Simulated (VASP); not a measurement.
# Na3BrO (Pm-3m) in VASP: notebook

Runs on Na3BrO. Level: PBEsol. Tasks: relaxation of cell and atoms.

Program: VASP 6.6.1. These are calculated values, not measurements. Logs are shortened: lines on timing, memory, paths and dates and some standing lists are left out, and cuts for length are marked.

## Step 1: The cell of the first run

The structure is cubic, space group Pm-3m (No. 221). The conventional cell has a = 4.530 Å, b = 4.530 Å, c = 4.530 Å, α = 90.00°, β = 90.00°, γ = 90.00°. Within 4.2 Å of Br (site symmetry m-3m) lie 12 Na at 3.20 Å and 8 O at 3.92 Å. Within 3.0 Å of O (site symmetry m-3m) lie 6 Na at 2.27 Å. Na (site symmetry 4/mmm) has 2 O at 2.27 Å within 3.0 Å.

## Step 2: Relaxation of cell and atoms, PBEsol

Input file INCAR:

```
ALGO = Normal ; EDIFF = 1E-7
EDIFFG = -0.01 ; ENCUT = 600
GGA = PS ; GGA_COMPAT = False
IBRION = 2 ; ISIF = 3
ISMEAR = 0 ; LASPH = True
LCHARG = False ; LREAL = False
LWAVE = False ; NELM = 120
NELMIN = 4 ; NSW = 60
PREC = Accurate ; SIGMA = 0.02
```

Input file KPOINTS:

```
k-points
0
Gamma
  3 3 3
```

Input file POSCAR:

```
Na3BrO
1.0
    4.5300000000      0.0000000000      0.0000000000
    0.0000000000      4.5300000000      0.0000000000
    0.0000000000      0.0000000000      4.5300000000
Br O Na
1 1 3
Direct
    0.0000000000      0.0000000000      0.0000000000
    0.5000000000      0.5000000000      0.5000000000
    0.5000000000      0.5000000000      0.0000000000
    0.0000000000      0.5000000000      0.5000000000
    0.5000000000      0.0000000000      0.5000000000
```

Potentials or basis: VASP PAW PBE potentials, release 64 (Br, O, Na_pv).

Run with:

```sh
$ cat potpaw_PBE.64/Br/POTCAR potpaw_PBE.64/O/POTCAR potpaw_PBE.64/Na_pv/POTCAR > POTCAR
$ mpirun -np 1 vasp_std > vasp.out
```

OUTCAR:

```text
EDIFF = 1E-7
   EDIFFG = -0.01
   ENCUT = 600
   GGA = PS
   IBRION = 2
   ISIF = 3
   ISMEAR = 0
   LASPH = True
   LREAL = False
   NELM = 120
   NELMIN = 4
   NSW = 60
   PREC = Accurate

 ion  position               nearest neighbor table
   1  0.000  0.000  0.000-
   2  0.500  0.500  0.500-   3 2.27   4 2.27   5 2.27   3 2.27   5 2.27   4 2.27
   3  0.500  0.500  0.000-   2 2.27   2 2.27
   4  0.000  0.500  0.500-   2 2.27   2 2.27
   5  0.500  0.000  0.500-   2 2.27   2 2.27

  LATTYP: Found a simple cubic cell.
 ALAT       =     4.5300000000

  Lattice vectors:

 A1 = (   4.5300000000,   0.0000000000,   0.0000000000)
 A2 = (   0.0000000000,   4.5300000000,   0.0000000000)
 A3 = (   0.0000000000,   0.0000000000,   4.5300000000)

Analysis of symmetry for initial positions (statically):
=====================================================================
 Subroutine PRICEL returns:
 Original cell was already a primitive cell.

 Routine SETGRP: Setting up the symmetry group for a
 simple cubic supercell.

 Subroutine GETGRP returns: Found 48 space group operations
 (whereof 48 operations were pure point group operations)
 out of a pool of 48 trial point group operations.

The static configuration has the point symmetry O_h .

Analysis of symmetry for dynamics (positions and initial velocities):
=====================================================================
 Subroutine PRICEL returns:
 Original cell was already a primitive cell.

 Routine SETGRP: Setting up the symmetry group for a
 simple cubic supercell.

 Subroutine GETGRP returns: Found 48 space group operations
 (whereof 48 operations were pure point group operations)
 out of a pool of 48 trial point group operations.

The dynamic configuration has the point symmetry O_h .

 Subroutine INISYM returns: Found 48 space group operations
 (whereof 48 operations are pure point group operations),
 and found     1 'primitive' translations

----------------------------------------------------------------------------------------

                                     Primitive cell

  volume of cell :      92.9597

  direct lattice vectors                    reciprocal lattice vectors
     4.530000000  0.000000000  0.000000000     0.220750552  0.000000000  0.000000000
     0.000000000  4.530000000  0.000000000     0.000000000  0.220750552  0.000000000
     0.000000000  0.000000000  4.530000000     0.000000000  0.000000000  0.220750552

  length of vectors
     4.530000000  4.530000000  4.530000000     0.220750552  0.220750552  0.220750552

  position of ions in fractional coordinates (direct lattice)
     0.000000000  0.000000000  0.000000000
     0.500000000  0.500000000  0.500000000
     0.500000000  0.500000000  0.000000000
     0.000000000  0.500000000  0.500000000
     0.500000000  0.000000000  0.500000000

  ion indices of the primitive-cell ions
   primitive index   ion index
                 1           1
                 2           2
                 3           3
                 4           4
                 5           5

----------------------------------------------------------------------------------------

 KPOINTS: k-points

Automatic generation of k-mesh.
 Grid dimensions read from file:
 generate k-points for:    3    3    3

 Generating k-lattice:

  Cartesian coordinates                     Fractional coordinates (reciprocal lattice)
     0.073583517  0.000000000  0.000000000     0.333333333  0.000000000  0.000000000
     0.000000000  0.073583517  0.000000000     0.000000000  0.333333333  0.000000000
     0.000000000  0.000000000  0.073583517     0.000000000  0.000000000  0.333333333

  Length of vectors
     0.073583517  0.073583517  0.073583517

  Shift w.r.t. Gamma in fractional coordinates (k-lattice)
     0.000000000  0.000000000  0.000000000

 Subroutine IBZKPT returns following result:
 ===========================================

 Found      4 irreducible k-points:

 Following reciprocal coordinates:
            Coordinates               Weight
  0.000000  0.000000  0.000000      1.000000
  0.333333  0.000000  0.000000      6.000000
  0.333333  0.333333  0.000000     12.000000
  0.333333  0.333333  0.333333      8.000000
   k-points           NKPTS =      4   k-points in BZ     NKDIM =      4   number of bands    NBANDS=     21
   number of dos      NEDOS =    301   number of ions     NIONS =      5
   total plane-waves  NPLWV =  46656
   dimension x,y,z NGX =    36 NGY =   36 NGZ =   36
   dimension x,y,z NGXF=    72 NGYF=   72 NGZF=   72
   ions per type =               1   1   3
   NGX,Y,Z   is equivalent  to a cutoff of  13.21, 13.21, 13.21 a.u.
   NGXF,Y,Z  is equivalent  to a cutoff of  26.42, 26.42, 26.42 a.u.
 SYSTEM =  unknown system
   PREC   = accura    normal or accurate (medium, high low for compatibility)
   ISTART =      0    job   : 0-new  1-cont  2-samecut
   ICHARG =      2    charge: 1-file 2-atom 10-const
   ISPIN  =      1    spin polarized calculation?
   LNONCOLLINEAR =      F non collinear calculations
   LSORBIT =      F    spin-orbit coupling
   LASPH  =      T    aspherical Exc in radial PAW
   ENCUT  =  600.0 eV  44.10 Ry    6.64 a.u.   9.05  9.05  9.05*2*pi/ulx,y,z
   NELM   =    120;   NELMIN=  4; NELMDL= -5     # of ELM steps
   EDIFF  = 0.1E-06   stopping-criterion for ELM
   LREAL  =      F    real-space projection
   EDIFFG = -.1E-01   stopping-criterion for IOM
   NSW    =     60    number of steps for IOM
   IBRION =      2    ionic relax: 0-MD 1-quasi-New 2-CG
   NFREE  =      1    steps in history (QN), initial steepest desc. (CG)
   ISIF   =      3    stress and relaxation
   ISYM   =      2    0-nonsym 1-usesym 2-fastsym
   POTIM  = 0.5000    time-step for ionic-motion
   TEBEG  =    0.0;   TEEND  =   0.0 temperature during run
   PSTRESS=    0.0 pullay stress
   NELECT =      34.0000    total number of electrons
   NUPDOWN=      -1.0000    fix difference up-down
   EMIN   =  10.00;   EMAX   =-10.00  energy-range for DOS
   EFERMI =   0.00;   METHOD = LEGACY
   ISMEAR =     0;   SIGMA  =   0.02  broadening in eV -4-tet -1-fermi 0-gaus
   EFERMI_NEDOS =   21; number of points for ismear=-14 and -15
   IALGO  =     38    algorithm
   IMIX   =      4    mixing-type and parameters
     AMIX     =   0.40;   BMIX     =  1.00
     AMIX_MAG =   1.60;   BMIX_MAG =  1.00
  volume/ion in A,a.u.               =      18.59       125.46
  Fermi-wavevector in a.u.,A,eV,Ry     =   1.170765  2.212424 18.649368  1.370690
  Thomas-Fermi vector in A             =   2.307218
   LORBIT       =      0    0 simple, 1 ext, 2 COOP (PROOUT), +10 PAW based schemes
   GGA     = PS    functional components
   LHFCALC =     F    Hartree Fock is set to
   AEXX    =    0.0000 exact exchange contribution
   IVDW    =     0    specifies the selected vdW correction
   LEPSILON=     F    determine dielectric tensor
   LRPA    =     F    only Hartree local field effects (RPA)
 conjugate gradient relaxation of ions
 non-spin polarized calculation
 Gauss-broadening in eV      SIGMA  =   0.02
  energy-cutoff  :      600.00
  volume of cell :       92.96
 maximum number of plane-waves:      3109
   NGX = 19   NGY = 19   NGZ = 19

--------------------------------------- Ionic step        1  -------------------------------------------

 number of electron      33.9999941 magnetization

 Free energy of the ion-electron system (eV)
  ---------------------------------------------------
  ext. energy  EPLUGINS =         0.00000000
  ---------------------------------------------------
  free energy    TOTEN  =       -18.17268445 eV

  energy without entropy =      -18.17268445  energy(sigma->0) =      -18.17268445

------------------------ aborting loop because EDIFF is reached ----------------------------------------

  FORCE on cell =-STRESS in cart. coord.  units (eV):
  Direction    XX          YY          ZZ          XY          YZ          ZX
  --------------------------------------------------------------------------------------
  -------------------------------------------------------------------------------------
  Total        0.2403036      0.2403036      0.2403036     -0.0000000      0.0000000     -0.0000000
  in kB        4.1416778      4.1416778      4.1416778     -0.0000000      0.0000000     -0.0000000
  external PRESSURE =       4.1416778 kB  Pullay stress =       0.0000000 kB

 VOLUME and BASIS-vectors are now :
 -----------------------------------------------------------------------------
  energy-cutoff  :      600.00
  volume of cell :       92.96
      direct lattice vectors                 reciprocal lattice vectors
     4.530000000  0.000000000  0.000000000     0.220750552  0.000000000  0.000000000
     0.000000000  4.530000000  0.000000000     0.000000000  0.220750552  0.000000000
     0.000000000  0.000000000  4.530000000     0.000000000  0.000000000  0.220750552
[... 40 lines left out ...]
 POSITION                                       TOTAL-FORCE (eV/Angst)
 -----------------------------------------------------------------------------------
      0.00000      0.00000      0.00000         0.000000      0.000000      0.000000
      2.27025      2.27025      2.27025         0.000000      0.000000      0.000000
      2.27025      2.27025     -0.00000        -0.000000      0.000000      0.000000
      0.00000      2.27025      2.27025        -0.000000      0.000000      0.000000
      2.27025      0.00000      2.27025         0.000000      0.000000      0.000000
 -----------------------------------------------------------------------------------
    total drift:                                0.000000      0.000000      0.000000

  FREE ENERGIE OF THE ION-ELECTRON SYSTEM (eV)
  ---------------------------------------------------
  free  energy   TOTEN  =       -18.1738817403 eV

  energy  without entropy=      -18.1738817403  energy(sigma->0) =      -18.17388174

--------------------------------------- Ionic step        3  -------------------------------------------

 number of electron      33.9999947 magnetization

 Free energy of the ion-electron system (eV)
  ---------------------------------------------------
  ext. energy  EPLUGINS =         0.00000000
  ---------------------------------------------------
  free energy    TOTEN  =       -18.17411715 eV

  energy without entropy =      -18.17411715  energy(sigma->0) =      -18.17411715

 E-fermi :   1.0143     XC(G=0):  -8.6368

 val. band max:        0.9240437043   @ k =   0.0000   0.0000   0.0000
 cond. band min:       2.8353375046   @ k =   0.0000   0.0000   0.0000
 fundamental gap:      1.9112938003
 Fermi energy:         1.0142991995

 k-point     1 :       0.0000    0.0000    0.0000
  band No.  band energies     occupation
      1     -21.1878      2.00000
      2     -21.1878      2.00000
      3     -21.1878      2.00000
      4     -21.1532      2.00000
      5     -21.1532      2.00000
      6     -21.1532      2.00000
[... 13 lines left out ...]
     20       5.7788      0.00000
     21       9.9337      0.00000
[... 92 lines left out ...]
 POSITION                                       TOTAL-FORCE (eV/Angst)
 -----------------------------------------------------------------------------------
      0.00000      0.00000      0.00000         0.000000      0.000000      0.000000
      2.27288      2.27288      2.27288         0.000000      0.000000      0.000000
      2.27288      2.27288     -0.00000        -0.000000      0.000000      0.000000
      0.00000      2.27288      2.27288        -0.000000      0.000000      0.000000
      2.27288      0.00000      2.27288         0.000000      0.000000      0.000000
 -----------------------------------------------------------------------------------
    total drift:                                0.000000      0.000000      0.000000

  FREE ENERGIE OF THE ION-ELECTRON SYSTEM (eV)
  ---------------------------------------------------
  free  energy   TOTEN  =       -18.1741171512 eV

  energy  without entropy=      -18.1741171512  energy(sigma->0) =      -18.17411715

 reached required accuracy - stopping structural energy minimisation
```

Wall time 43 s (1 thread of Intel Xeon 8259CL, shared host); peak memory 0.21 GiB.

Results:

| Quantity | Value |
| --- | --- |
| Free energy | -18.1741 eV |
| Relaxed volume | 18.79 Å³/atom |
| Relaxed cell | a = 4.546 Å, b = 4.546 Å, c = 4.546 Å, α = 90.00°, β = 90.00°, γ = 90.00° |
| Space group after relaxing (to 0.1 Å) | Pm-3m (No. 221) |
| Energy gained by relaxing | 0.3 meV/atom |
| Ionic steps | 3 |
| Pressure after relaxing | 0.1 GPa |
| Band gap on the k mesh | 1.91 eV |

The path:
```tsv
step	energy change (eV)	largest force (eV/Å)	pressure (GPa)	volume (Å³)
1	0.0000	0.0000	0.41	92.96
2	-0.0012	0.0000	0.16	93.61
3	-0.0014	0.0000	0.05	93.93
```

Final structure:
```
Br O Na
1.0
     4.54577    0.00000    0.00000
     0.00000    4.54577    0.00000
     0.00000    0.00000    4.54577
Br O Na
1 1 3
Direct
  0.00000 0.00000 0.00000
  0.50000 0.50000 0.50000
  0.50000 0.50000 0.00000
  0.00000 0.50000 0.50000
  0.50000 0.00000 0.50000
```

Levels at points of the mesh, in eV from the valence-band top:
```
           k point  band 15  band 16  band 17  band 18  band 19  band 20
(0.00, 0.00, 0.00)     0.00     0.00     0.00     1.91     4.85     4.85
```

Caveat: the k points lie up to 0.46 Å⁻¹ apart in the final cell; the PAW data sets were made with another functional, which shifts forces and pressure a little.

## Step 3: Relaxation of cell and atoms, PBEsol

This run uses another cell than the first one, of 18.76 Å³/atom.

Input file INCAR:

```
ALGO = Normal
EDIFF = 1E-7
EDIFFG = -0.01
ENCUT = 600
GGA = PS
GGA_COMPAT = False
IBRION = 2
ISIF = 3
ISMEAR = 0
LASPH = True
LCHARG = False
LREAL = False
LWAVE = False
NELM = 120
NELMIN = 4
NSW = 60
PREC = Accurate
SIGMA = 0.02
```

KPOINTS is that of step 2.

Edit POSCAR of step 2 so:

```diff
@@ -2,5 +2,5 @@
 1.0
-    4.5300000000      0.0000000000      0.0000000000
-    0.0000000000      4.5300000000      0.0000000000
-    0.0000000000      0.0000000000      4.5300000000
+    4.5433812043      0.0000000000      0.0000000000
+    0.0000000000      4.5433812043      0.0000000000
+    0.0000000000      0.0000000000      4.5433812043
 Br O Na
```

Potentials or basis: VASP PAW PBE potentials, release 64 (Br, O, Na_pv).

Run with:

```sh
$ cat potpaw_PBE.64/Br/POTCAR potpaw_PBE.64/O/POTCAR potpaw_PBE.64/Na_pv/POTCAR > POTCAR
$ mpirun -np 1 vasp_std > vasp.out
```

It took 28 s on 1 thread of Intel Xeon 8259CL, shared host; peak memory 0.21 GiB.

Results (log left out):

```
Free energy                           : -18.1747 eV
Relaxed volume                        : 18.79 Å³/atom
Relaxed cell                          : a = 4.546 Å, b = 4.546 Å, c = 4.546 Å, α = 90.00°, β = 90.00°, γ = 90.00°
Space group after relaxing (to 0.1 Å) : Pm-3m (No. 221)
Energy gained by relaxing             : 0.0 meV/atom
Ionic steps                           : 2
Pressure after relaxing               : 0.0 GPa
Band gap on the k mesh                : 1.91 eV
```

Final structure:
```
Br O Na
1.0
     4.54600    0.00000    0.00000
     0.00000    4.54600    0.00000
     0.00000    0.00000    4.54600
Br O Na
1 1 3
Direct
  0.00000 0.00000 0.00000
  0.50000 0.50000 0.50000
  0.50000 0.50000 0.00000
  0.00000 0.50000 0.50000
  0.50000 0.00000 0.50000
```

Levels at points of the mesh, in eV from the valence-band top:
| k point | band 15 | band 16 | band 17 | band 18 | band 19 | band 20 |
| --- | --- | --- | --- | --- | --- | --- |
| (0.00, 0.00, 0.00) | 0.00 | 0.00 | 0.00 | 1.91 | 4.85 | 4.85 |

Caveat: the k points lie up to 0.46 Å⁻¹ apart in the final cell; the PAW data sets were made with another functional, which shifts forces and pressure a little.
